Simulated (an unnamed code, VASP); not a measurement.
## BP: VASP beside the unnamed code

One calculation is typed for both programs; each brings its own data sets. How far apart do they land? The cell is generated by rule, not measured, and may not be a known phase. The structure shown is the end of the unnamed-code relaxation below.

Calculated with the unnamed code; plane waves, with VASP 6.6.1 beside it; PBEsol.

## (1) The starting structure

Symmetry: I-4m2, No. 119, tetragonal system. The conventional cell has a = 3.217 Å, b = 3.217 Å, c = 4.506 Å, α = 90.00°, β = 90.00°, γ = 90.00°. Nearest to B lie 4 P at 1.96 Å. P has 4 B at 1.96 Å nearest. Farther neighbours are not listed.

## (2) the unnamed code: relaxation, PBEsol

The unnamed code runs on its default PAW (the set named soft_2) files.

This run makes the geometry at which the two programs are then compared.

File input.yaml:

```yaml
crystal:
  lattice:
    - [3.217, 0.0, 0.0]
    - [0.0, 3.217, 0.0]
    - [0.0, 0.0, 4.5503324789]
  atoms:
    - { symbol: B, position: [0.0, 0.0, 0.0] }
    - { symbol: P, position: [0.5, 0.0, 0.25] }
    - { symbol: B, position: [0.5, 0.5, 0.5] }
    - { symbol: P, position: [0.0, 0.5, 0.75] }
kpoints:
  mp_grid: { grid: [8, 8, 6] }
scf:
  occupations: { method: fixed }
  max_iter: 120
hamiltonian:
  xc: pbesol
output: {}
relax:
  f_tol: 0.01
  max_steps: 40
  cell: { fix: [a, b, angles] }
```

Run with:

```sh
$ dft run input.yaml --threads 4 --pin off --max-ram 16384MiB --backend cpu --events-out ev --progress --plain --runs-dir out
```

Numbers of over 12 decimals in the logs are rounded to 6 here.

Log:

```text
Engine: dft, aarch64-unknown-linux-gnu
Pseudopotentials: kind: paw
Pseudopotential: B, paw, valence charge 3, recommended cutoff 420 eV (normal), B.paw
Pseudopotential: P, paw, valence charge 5, recommended cutoff 420 eV (normal), P.paw
Functional definition: PBEsol
  exchange = pbesol_x
  correlation = pbesol_c
Crystal: 4 atoms, lattice volume = 47.092 Å³
Basis set: ecut = 420 eV, 919 PW (Γ), exchange–correlation on 48×48×64 points (8 copies of the dense FFT grid, shifted against one another)
Bands: 12, of which v1, the nominal top of the filled ones, is band 8 counted from 1 (7 counted from 0)
Symmetry: 16 space group operations
Space group: I-4m2 (ITA 119), of the structure as read, at distance tolerance 3.6e-5 Å
k-points: 60 of 384 (time reversal used)
Non-local potential: B, projectors of the file, l = 0: 2, l = 1: 2, l = 2: 1
Non-local potential: P, projectors of the file, l = 0: 2, l = 1: 2, l = 2: 2
PAW form: soft (Blöchl's): semilocal exchange-correlation on the pseudo side does not see the compensation charge
PAW frozen core: B, regenerated for the run's functional, and the local potential with it (the file was generated under x = pbe(κ = 0.804, μ = 0.219515), c = pbe(β = 0.066725))
PAW frozen core: P, regenerated for the run's functional, and the local potential with it (the file was generated under x = pbe(κ = 0.804, μ = 0.219515), c = pbe(β = 0.066725))
PAW one-centre angular grid: B, 110 points (default); XC on 64 Gauss nodes
PAW one-centre angular grid: P, 110 points (default); XC on 64 Gauss nodes
Initial density: superposition of atomic densities (neutral atoms: chi_scale 0, normalization atom), corrected by the library's trained network
Initial wavefunctions: pseudopotential atomic-orbital guess
Functional: x = pbesol(κ = 0.804, μ = 0.123457), c = pbesol(β = 0.046)
SCF iter   1: F=—  HF=-1787.170626 eV  |F-HF|=—  |Δ(HF+E_count)|=         —  Δρ=4.34e-3  dr2=1.10e-2  ethr=1.77e-3  ⟨swp⟩=4.7  Hψ=4191  notcnv=0  defer=114
preconditioner: auto → none  [insulator: Δε(μ)=1.107 eV  Ē_g=10.701 eV  n_scr=6 (ndim 8)  ℏωp=21.6 eV  f_vac=0.000  ε∞_Penn≈5.1]
SCF iter   2: F=—  HF=-1787.168180 eV  |F-HF|=—  |Δ(HF+E_count)|=   2.45e-3  Δρ=1.45e-3  dr2=1.06e-3  ethr=6.87e-5  ⟨swp⟩=3.0  Hψ=1738  notcnv=0  defer=120
SCF iter   3: F=—  HF=-1787.167951 eV  |F-HF|=—  |Δ(HF+E_count)|=   2.30e-4  Δρ=4.98e-4  dr2=1.05e-4  ethr=6.63e-6  ⟨swp⟩=2.9  Hψ=1306  notcnv=0  defer=119
SCF iter   4: F=—  HF=-1787.167953 eV  |F-HF|=—  |Δ(HF+E_count)|=   1.81e-6  Δρ=1.05e-4  dr2=2.32e-6  ethr=6.54e-7  ⟨swp⟩=2.1  Hψ=1198  notcnv=0  defer=103
SCF iter   5: F=—  HF=-1787.167956 eV  |F-HF|=—  |Δ(HF+E_count)|=   3.41e-6  Δρ=1.69e-5  dr2=1.61e-7  ethr=1.45e-8  ⟨swp⟩=2.5  Hψ=1181  notcnv=0  defer=100
SCF iter   6: F=-1787.167956 eV  HF=-1787.167956 eV  |F-HF|=3.63e-9  |Δ(HF+E_count)|=   4.73e-8  Δρ=3.88e-6  dr2=6.33e-9  ethr=6.25e-10  ⟨swp⟩=4.2  Hψ=2410  notcnv=0
SCF 1 converged in 6 iterations: F = -1787.167956 eV  dr2 = 6.33e-9
  greatest PAW one-centre occupation: 0.771 electrons in one spin orbital (limit 2), on the P atom at site 3 (counted from 0), in its partial waves of l = 0
relax step   1: F+E_penalty+E_count = -1787.16795596 eV  Δ(F+E_penalty+E_count) = +0.000e0 eV  max|allowed force component| = 6.245e-17 eV/Å  Δτ_max = 0.0000 Å  P = -3.198 GPa  Ω = 47.092 Å³  fix = [a, b, alpha, beta, gamma]  reactions: a -3.165, b -3.165 GPa  (6 SCF iters, dr2 threshold 1.00e-7 eV, accepted)
[...]
relax step   2: F+E_penalty+E_count = -1787.17285634 eV  Δ(F+E_penalty+E_count) = -4.900e-3 eV  max|allowed force component| = 9.021e-17 eV/Å  Δτ_max = 0.0000 Å  P = -1.838 GPa  Ω = 46.695 Å³  energy of the carried Pulay correction = +3.244e-4 eV  fix = [a, b, alpha, beta, gamma]  reactions: a -2.544, b -2.544 GPa  (4 SCF iters, dr2 threshold 4.00e-7 eV, accepted)
[...]
relax step   3: F+E_penalty+E_count = -1787.17298463 eV  Δ(F+E_penalty+E_count) = -1.283e-4 eV  max|allowed force component| = 3.018e-16 eV/Å  Δτ_max = 0.0000 Å  P = -1.631 GPa  Ω = 46.636 Å³  energy of the carried Pulay correction = +3.735e-4 eV  fix = [a, b, alpha, beta, gamma]  reactions: a -2.447, b -2.447 GPa  (3 SCF iters, dr2 threshold 4.00e-7 eV, accepted)
[...]
relax step   4: F+E_penalty+E_count = -1787.17261692 eV  Δ(F+E_penalty+E_count) = +3.677e-4 eV  max|allowed force component| = 3.192e-16 eV/Å  Δτ_max = 0.0000 Å  P = -1.640 GPa  Ω = 46.636 Å³  fix = [a, b, alpha, beta, gamma]  reactions: a -2.451, b -2.451 GPa  stress off target by 1.74e-2 GPa on what of the cell is left free  SCF on the basis re-selected at this cell (its energy is not comparable with the rows above)  (4 SCF iters)
basis re-selected at this cell: Δ(F+E_penalty+E_count) = +3.677e-4 eV, ΔP = -0.009 GPa vs the last step (what re-selecting the basis moved, of the pressure what is left beyond the Pulay correction that the steps carried, after the strain that the cell walked since its last selection, with what the two solves' SCF thresholds leave and, on support functions, any second-order correction that the steps lacked; it is no m [...]
SCF converged after 4 iterations
Free energy (F): -1787.172617 eV
Harris-Foulkes:  -1787.172617 eV  (|F-HF|=2.41e-11)
Internal energy: -1787.172617 eV  (E = F + TS)
E sigma→0 (E₀):  -1787.172617 eV
Fermi energy:    9.312223 eV
--- Per-component energies (eV) ---
  E_band       = 43.678246
  E_kinetic    = 242.958111
  E_local      = -135.075268  (includes V_loc(G=0)·N_el)
  E_nonlocal   = 90.442239
  E_hartree    = 33.415289
  E_xc         = -188.428615
  E_vxc        = -200.779713  (∫ρ·V_xc dr)
  E_paw        = -1259.244942  (= ΣΔE_a)
  E_vpaw       = -20.697691  (= ΣTr[D̂ρ^β])
  E_aug_tail   = 0.000001  (compensation charges beyond the density's cutoff)
  E_ewald      = -571.361045
  E_core_change = 0.121614  (= ΣΔE_core)
  E_smearing   = -0.000000  (= −TS)
  E_closure    = 0.000000  (closes the sum)
  Σ components = -1787.172617   (vs F -1787.172617, Δ=0.00e0)
--- Forces (eV/Å), atoms counted from 1 ---
  atom   1  B     -0.00000000    -0.00000000     0.00000000
  atom   2  P      0.00000000     0.00000000     0.00000000
  atom   3  B     -0.00000000    -0.00000000    -0.00000000
  atom   4  P      0.00000000     0.00000000     0.00000000
  max |Σ_I F_I| component: 3.61e-16 eV/Å
--- Stress (GPa, compression-positive) ---
       -2.450914      -0.000000       0.000000
       -0.000000      -2.450914      -0.000000
        0.000000       0.000000      -0.017388
  P = ⅓ Tr σ = -1.6397 GPa (-16.397 kbar)
--- Relaxed structure (3 steps of the walk, 3 accepted, 1 SCFs on fresh bases) ---
  F+E_penalty+E_count = -1787.17261692 eV   max|allowed force component| = 3.192e-16 eV/Å   (the final SCF, on the basis selected at the relaxed cell)
  cell:  # Å, volume = 46.6356 Å³
    - [3.217, 0.0, 0]
    - [0.0, 3.217, 0]
    - [0, 0, 4.506250]
  atoms:
    - { symbol: B, position: [0, 0, 0] }
    - { symbol: P, position: [0.500000, 0, 0.25] }
    - { symbol: B, position: [0.500000, 0.500000, 0.5] }
    - { symbol: P, position: [0, 0.500000, 0.75] }
```

The job ended after 2.2 s (4 threads of Arm Neoverse V2, shared host; peak memory 0.35 GiB).

## (3) VASP: single point, PBEsol

The same cell, functional and mesh now go to VASP, with its own data sets.

Lines of VASP's logs that name or quote its potential files are left out.

File INCAR:

```
SYSTEM = BP
PREC = Accurate
ENCUT = 500
EDIFF = 1E-06
NELM = 120
ISMEAR = 0
SIGMA = 0.01
LREAL = .FALSE.
ALGO = Normal
GGA = PS
NBANDS = 14
LORBIT = 11
LWAVE = .FALSE.
LCHARG = .FALSE.
ISIF = 2
LASPH = .TRUE.
GGA_COMPAT = .FALSE.
EFERMI = MIDGAP
```

File POSCAR:

```
BP
1.0
    3.2170000000      0.0000000000      0.0000000000
    0.0000000000      3.2170000000      0.0000000000
    0.0000000000      0.0000000000      4.5062497146
B P
2 2
Direct
    0.0000000000      0.0000000000      0.0000000000
    0.5000000000      0.5000000000      0.5000000000
    0.5000000000      0.0000000000      0.2500000000
    0.0000000000      0.5000000000      0.7500000000
```

File KPOINTS:

```
Automatic mesh
0
Gamma
8 8 6
0 0 0
```

Potentials, in the order of the species: B and P (PBE family, release 64).

Run with:

```sh
$ mpirun -np 1 vasp_std
```

Log:

```text
[banner, memory and clock lines left out]
running    1 mpi-ranks, on    1 nodes
 distrk:  each k-point on    1 cores,    1 groups
 distr:  one band on    1 cores,    1 groups

 POSCAR found type information on POSCAR B P
 POSCAR found :  2 types and       4 ions
|                                                                             |
|               ----> ADVICE to this user running VASP <----                  |
|                                                                             |
|     You enforced a specific xc type in the INCAR file but a different       |
|     [... a line on the potential file left out ...]
|     I HOPE YOU KNOW WHAT YOU ARE DOING!                                     |
|                                                                             |

 LDA part: xc-table for (Slater+PW92), standard interpolation
 POSCAR, INCAR and KPOINTS ok, starting setup
 FFT: planning ... GRIDC
 FFT: planning ... GRID_SOFT
 FFT: planning ... GRID
 WAVECAR not read
 entering main loop
       N       E                     dE             d eps       ncg     rms          rms(c)
DAV:   1     0.332457565424E+02    0.33246E+02   -0.71014E+03  1680   0.101E+03
DAV:   2    -0.263580450008E+02   -0.59604E+02   -0.53483E+02  2332   0.163E+02
DAV:   3    -0.287453425601E+02   -0.23873E+01   -0.23621E+01  2208   0.314E+01
DAV:   4    -0.287663284704E+02   -0.20986E-01   -0.20976E-01  1998   0.350E+00
DAV:   5    -0.287666119543E+02   -0.28348E-03   -0.28344E-03  2208   0.380E-01    0.996E+00
DAV:   6    -0.275563057733E+02    0.12103E+01   -0.15425E+00  2046   0.761E+00    0.545E+00
DAV:   7    -0.273586501674E+02    0.19766E+00   -0.41687E-01  2216   0.387E+00    0.156E+00
DAV:   8    -0.273412809149E+02    0.17369E-01   -0.42607E-02  2028   0.137E+00    0.249E-01
DAV:   9    -0.273414302730E+02   -0.14936E-03   -0.19321E-03  2172   0.309E-01    0.932E-02
DAV:  10    -0.273415355678E+02   -0.10529E-03   -0.15642E-04  2004   0.849E-02    0.331E-02
DAV:  11    -0.273415511764E+02   -0.15609E-04   -0.19567E-05  2136   0.298E-02    0.294E-02
DAV:  12    -0.273415515526E+02   -0.37625E-06   -0.43284E-06  2016   0.122E-02
   1 F= -.27341552E+02 E0= -.27341552E+02  d E =0.000000E+00
```

From OUTCAR (step 3):

```text
ion  position               nearest neighbor table
   1  0.000  0.000  0.000-   3 1.96   4 1.96   4 1.96   3 1.96
   2  0.500  0.500  0.500-   3 1.96   4 1.96   3 1.96   4 1.96
   3  0.500  0.000  0.250-   1 1.96   2 1.96   2 1.96   1 1.96
   4  0.000  0.500  0.750-   1 1.96   2 1.96   1 1.96   2 1.96

  LATTYP: Found a simple tetragonal cell.
 ALAT       =     3.2170000000
 C/A-ratio  =     1.4007614904

 Subroutine GETGRP returns: Found  8 space group operations
 (whereof  8 operations were pure point group operations)

The static configuration has the point symmetry D_2d.

 Found     60 irreducible k-points:

   k-points           NKPTS =     60   k-points in BZ     NKDIM =     60   number of bands    NBANDS=     14

   dimension x,y,z NGX =    24 NGY =   24 NGZ =   36
   dimension x,y,z NGXF=    48 NGYF=   48 NGZF=   72

   ENCUT  =  500.0 eV  36.75 Ry    6.06 a.u.   5.87  5.87  8.22*2*pi/ulx,y,z

   NELECT =      16.0000    total number of electrons

 k-points in reciprocal lattice and weights: Automatic mesh
   0.00000000  0.00000000  0.00000000       0.003
   0.12500000  0.00000000  0.00000000       0.010
   0.25000000  0.00000000  0.00000000       0.010
   0.37500000  0.00000000  0.00000000       0.010
   0.50000000  0.00000000  0.00000000       0.005
   0.12500000  0.12500000  0.00000000       0.010
   0.25000000  0.12500000  0.00000000       0.021
   0.37500000  0.12500000  0.00000000       0.021
   0.50000000  0.12500000  0.00000000       0.010
[...]
0.50000000  0.37500000  0.50000000       0.010
   0.50000000  0.50000000  0.50000000       0.003

 average (electrostatic) potential at core
       1 -24.8480       2 -24.8480       3 -81.1495       4 -81.1495

 E-fermi :   7.9804

 k-point     1 :       0.0000    0.0000    0.0000
  band No.  band energies     occupation
    ...
      4       3.2098      2.00000
      5       3.2098      2.00000
      6       7.3982      2.00000
      7       7.3982      2.00000
      8       7.4907      2.00000
      9       8.5801      0.00000
     10       8.8543      0.00000
     11      10.7535      0.00000
     12      10.8068      0.00000
     13      10.8068      0.00000
    ...

 k-point     2 :       0.1250    0.0000    0.0000
  band No.  band energies     occupation
    ...
      4       2.2638      2.00000
      5       3.3667      2.00000
      6       6.2829      2.00000
      7       6.7038      2.00000
      8       7.2965      2.00000
      9       8.8667      0.00000
     10      10.2219      0.00000
     11      10.9932      0.00000
     12      11.2242      0.00000
     13      11.5093      0.00000
    ...

 k-point     3 :       0.2500    0.0000    0.0000
  band No.  band energies     occupation
    ...
      4       1.1213      2.00000
      5       3.8242      2.00000
      6       4.3687      2.00000
      7       5.1491      2.00000
      8       6.9397      2.00000
      9       9.3770      0.00000
     10      11.5538      0.00000
     11      11.8488      0.00000
     12      12.5097      0.00000
     13      13.2273      0.00000
    ...

  Total       -0.6822251     -0.6822251      0.0261109      0.0000000      0.0000000     -0.0000000
  in kB      -23.4380200    -23.4380200      0.8970452      0.0000000      0.0000000     -0.0000000
  external PRESSURE =     -15.3263316 kB  Pullay stress =       0.0000000 kB

  energy-cutoff  :      500.00
  volume of cell :       46.64
      direct lattice vectors                 reciprocal lattice vectors
     3.217000000  0.000000000  0.000000000     0.310848617  0.000000000  0.000000000
     0.000000000  3.217000000  0.000000000     0.000000000  0.310848617  0.000000000
     0.000000000  0.000000000  4.506249715     0.000000000  0.000000000  0.221914022

 POSITION                                       TOTAL-FORCE (eV/Angst)
 -----------------------------------------------------------------------------------
      0.00000      0.00000      0.00000         0.000000     -0.000000      0.000000
      1.60850      1.60850      2.25312        -0.000000      0.000000     -0.000000
      1.60850      0.00000      1.12656        -0.000000     -0.000000      0.000000
      0.00000      1.60850      3.37969        -0.000000     -0.000000     -0.000000
 -----------------------------------------------------------------------------------
    total drift:                               -0.000000      0.000000      0.000000

  FREE ENERGIE OF THE ION-ELECTRON SYSTEM (eV)
  ---------------------------------------------------
  free  energy   TOTEN  =       -27.3415515526 eV

  energy  without entropy=      -27.3415515526  energy(sigma->0) =      -27.34155155

 total charge
# of ion       s       p       d       tot
------------------------------------------
    1        0.664   1.271   0.000   1.934
    2        0.664   1.271   0.000   1.934
    3        0.989   1.571   0.000   2.560
    4        0.989   1.571   0.000   2.560
--------------------------------------------------
tot          3.306   5.683   0.000   8.989

[... 3 further parts left out ...]
```

The run ends at a pressure of -1.53 GPa.

## (4) Side by side

Known differences besides the potentials themselves: fixed occupations in the unnamed code, narrow Gaussian smearing in VASP; the cutoff is 420 eV in the unnamed code and 500 eV in VASP; the unnamed code makes its cores anew for this functional, VASP keeps those of its PBE data sets; the unnamed code's pressure holds a Pulay correction, VASP's none. Total energies have different zeros and are not compared.

Both answers:

```csv
quantity,unnamed code,VASP,difference
pressure (GPa),-1.64,-1.53,-0.11
gap on the k mesh (eV),0.984,0.979,+0.004
```

A gap on the mesh is an upper bound, since the band edges may lie between its points.

## (5) What came out

| Quantity | Value |
| --- | --- |
| difference in gap on the k mesh (single point, PBEsol) | 0.0042 eV |

The difference in gap on the k mesh is 0.0042 eV (single point, PBEsol), within the 0.08 eV picked in this series as the mark of a large difference. Such differences can come from data sets, numerical settings and the points named under the comparisons, not from the functional's error against experiment.

[Lines on the potential files, build, host, timing and source positions are cut from VASP's logs without a mark.]

[Logs are printed without paths, hosts, clocks, repeated set-up lines and the standing remarks that a program may print on its own settings, such as how far it seeks lower states.]

[Hosts, paths, dates, database ids (printed as entryN), source tags and the programs' standing remarks are cut or masked in the printed files.]

[VASP runs that did not converge can be left out without a line of their own.]
